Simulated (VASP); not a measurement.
# Calculated records

**A slab model of Pb(111), strained**

The cell holds 4 atoms: 4 Pb. Cell: a = 3.585 Å, b = 3.585 Å, c = 26.411 Å, α = 90.0°, β = 90.0°, γ = 120.0°. Vacuum lies along c.

```xyz
4
Lattice="3.5850 0.0000 0.0000 -1.7925 3.1047 0.0000 0.0000 0.0000 26.4109" Properties=species:S:1:pos:R:3
Pb    0.0000    0.0000    9.0245
Pb    1.7925    1.0349   11.7685
Pb    0.0000    2.0698   14.6424
Pb    0.0000    0.0000   17.3864
```

```
method                                           : PBE with D3(BJ); plane waves and PAW (Pb) (and 1 further level or step)
program                                          : VASP 6.6.1
settings of one run                              : PAW datasets (Pb), PAW release PBE 64, 12×12×1 k-mesh, ENCUT 300 eV, ISMEAR -1, SIGMA 0.1 eV
notes                                            : Values taken over the cell’s volume include its vacuum. Spin-orbit coupling is left out, which matters for the heavy elements here. The cell in the plane was kept as given and was not relaxed here.
work function of the clean slab                  : 3.88 eV
polarisability per area of the slab or monolayer : 0.946 Å
```

The work function is 3.88 eV at both faces. The atom that ends on top (Pb) moved inwards by 0.02 Å, counted from the mean of all atoms.

Wall times in the study that this comes from, which may hold more runs than are used here (VASP, PBE+D3(BJ), Pb, 4 atoms, k-mesh 12×12×1, cutoff 300 eV), all on 2 MPI ranks of Intel Xeon Platinum 8259CL at 2.50GHz (Skylake/Cascade Lake), shared host:

| run | runs | wall time |
| --- | --- | --- |
| relaxation of atoms | 1 | 29 s |
| SCF, bands and DOS | 1 | 33 s |
| SCF | 2 | 23 to 24 s each |
| SCF (altered settings) | 1 | 38 s |

[Lines on the potential files, build, host, timing and source positions are cut from VASP's logs without a mark.]

[Logs are printed without paths, hosts, clocks, repeated set-up lines and the standing remarks that a program may print on its own settings, such as how far it seeks lower states.]

[Hosts, paths, dates, database ids (printed as entryN), source tags and the programs' standing remarks are cut or masked in the printed files.]

[Runs that stopped without an error message from VASP are left out.]

[In band tables of VASP the shares of atoms and orbitals are scaled to a sum of 1 inside the atoms' spheres.]
